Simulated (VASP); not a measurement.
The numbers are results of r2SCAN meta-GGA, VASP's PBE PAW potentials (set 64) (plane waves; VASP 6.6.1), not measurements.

VASP ran on this input.

**INCAR**
```
ALGO = Normal
EDIFF = 1E-8
EDIFFG = -0.001
ENCUT = 400
IBRION = 1
ISIF = 2
ISMEAR = 1
ISPIN = 2
LASPH = T
LCHARG = F
LMAXMIX = 4
LMIXTAU = T
LORBIT = 10
LREAL = F
LWAVE = F
METAGGA = R2SCAN
NELM = 100
NSW = 30
PREC = Accurate
SIGMA = 0.1
SYSTEM = Ni
```

**POSCAR**
```
Ni
1.0
 -1.3823283319   1.3823283319   1.3823283319
  1.3823283319  -1.3823283319   1.3823283319
  1.3823283319   1.3823283319  -1.3823283319
Ni
1
Cartesian
  0.0000000000   0.0000000000   0.0000000000
```

**KPOINTS**
```
Automatic mesh
0
Gamma
17 17 17
0 0 0
```

POTCAR, in this order: Ni (PBE.64 set). Program: vasp_std. The INCAR's line for the spin-polarised start is left out here.

What VASP printed:

**OSZICAR**
```
       N       E                     dE             d eps       ncg     rms          rms(c)
DAV:   1     0.113813043030E+02    0.11381E+02   -0.42207E+03  6214   0.122E+03
DAV:   2    -0.137520496030E+02   -0.25133E+02   -0.24116E+02  6051   0.154E+02
DAV:   3    -0.140921131657E+02   -0.34006E+00   -0.33930E+00  6615   0.238E+01
DAV:   4    -0.140959194809E+02   -0.38063E-02   -0.38058E-02  6637   0.219E+00
DAV:   5    -0.140960222515E+02   -0.10277E-03   -0.10277E-03  6845   0.314E-01    0.105E+01
DAV:   6    -0.123648683877E+02    0.17312E+01   -0.26917E+01  6283   0.859E+01    0.824E+00
DAV:   7    -0.118448584749E+02    0.52001E+00   -0.73823E+00  6354   0.376E+01    0.242E+00
DAV:   8    -0.118335689964E+02    0.11289E-01   -0.32682E-02  6076   0.240E+00    0.154E+00
DAV:   9    -0.118287921292E+02    0.47769E-02   -0.74581E-02  6587   0.389E+00    0.378E-01
DAV:  10    -0.118308945394E+02   -0.21024E-02   -0.19796E-02  6370   0.172E+00    0.210E-01
DAV:  11    -0.118307837402E+02    0.11080E-03   -0.10481E-02  6199   0.154E+00    0.124E-01
DAV:  12    -0.118306271188E+02    0.15662E-03   -0.17101E-03  6497   0.644E-01    0.230E-02
DAV:  13    -0.118306239575E+02    0.31613E-05   -0.20568E-05  7313   0.493E-02    0.214E-02
DAV:  14    -0.118306304100E+02   -0.64525E-05   -0.12850E-05  7181   0.395E-02    0.624E-03
DAV:  15    -0.118306310798E+02   -0.66976E-06   -0.41617E-06  6708   0.237E-02    0.119E-03
DAV:  16    -0.118306307753E+02    0.30442E-06   -0.30423E-08  6092   0.217E-03    0.362E-04
DAV:  17    -0.118306307751E+02    0.26853E-09   -0.36278E-08  5424   0.297E-03
   1 F= -.11830631E+02 E0= -.11830702E+02  d E =-.118306E+02  mag=     0.6469
```

**OUTCAR**
```
------------------------ aborting loop because EDIFF is reached ----------------------------------------
  FORCE on cell =-STRESS in cart. coord.  units (eV):
  Direction    XX          YY          ZZ          XY          YZ          ZX
  --------------------------------------------------------------------------------------
  Total       -0.0012250     -0.0012250     -0.0012250      0.0000000      0.0000000      0.0000000
  in kB       -0.1857556     -0.1857556     -0.1857556      0.0000000      0.0000000      0.0000000
  external PRESSURE =      -0.1857556 kB  Pullay stress =       0.0000000 kB
  volume of cell :       10.57
      direct lattice vectors                 reciprocal lattice vectors
    -1.382328332  1.382328332  1.382328332     0.000000000  0.361708567  0.361708567
     1.382328332 -1.382328332  1.382328332     0.361708567  0.000000000  0.361708567
     1.382328332  1.382328332 -1.382328332     0.361708567  0.361708567  0.000000000
 POSITION                                       TOTAL-FORCE (eV/Angst)
 -----------------------------------------------------------------------------------
      0.00000      0.00000      0.00000        -0.000000      0.000000     -0.000000
 -----------------------------------------------------------------------------------
    total drift:                                0.000000      0.000000     -0.000000
  FREE ENERGIE OF THE ION-ELECTRON SYSTEM (eV)
  ---------------------------------------------------
  free  energy   TOTEN  =       -11.8306307751 eV

  energy  without entropy=      -11.8308450554  energy(sigma->0) =      -11.83070220

 total charge

# of ion       s       p       d       tot
------------------------------------------
    1        0.519   0.529   8.354   9.402

 magnetization (x)

# of ion       s       p       d       tot
------------------------------------------
    1       -0.007  -0.030   0.699   0.662

 reached required accuracy - stopping structural energy minimisation
```
(Selected blocks of OUTCAR.)

The run has a spin-polarised start.

The structure comes from a computed database's Ni entry (Im-3m); how it stands against other phases isn't given here. It was relaxed first. The start is the result of an earlier pass.
